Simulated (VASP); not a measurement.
```
Sn
1.0
    4.64129     0.00000     0.00000
   -2.32065     4.01948     0.00000
    0.00000     0.00000    26.54167
Sn
6
Direct
  0.66667   0.33333   0.37310
  0.00000   0.00000   0.33856
  0.33333   0.66667   0.51760
  0.66667   0.33333   0.48240
  0.00000   0.00000   0.66144
  0.33333   0.66667   0.62690
```

Calculation: r2SCAN meta-GGA, VASP's PBE PAW potentials (set 64) (plane waves; VASP). Numerical set-up: PREC = Normal, EDIFF = 1E-5, 400 eV cut-off, 7×7×1 Γ-centred mesh, first-order Methfessel-Paxton smearing of 0.10 eV, potentials Sn_d.

**Question.** The ions are relaxed in the fixed cell, without spin polarisation, until the forces are below 0.03 eV/Å. Which structure does the run end with?

**Answer.** 
```
Sn
1.0
    4.64129     0.00000     0.00000
   -2.32065     4.01948     0.00000
    0.00000     0.00000    26.54167
Sn
6
Cartesian
  2.32065   1.33983   9.90114
  0.00000   0.00000   8.97867
  0.00000   2.67965  13.73700
  2.32065   1.33983  12.80467
  0.00000   0.00000  17.56300
  0.00000   2.67965  16.64053
```

The cell is a thin slab with vacuum, built from Sn (diamond, grey tin, stable below 13 °C): (111) face, as an unreconstructed 1×1 cell, which rules out larger surface reconstructions. The start was already close to relaxed, so the small shifts here aren't the relaxation from a bulk cut.
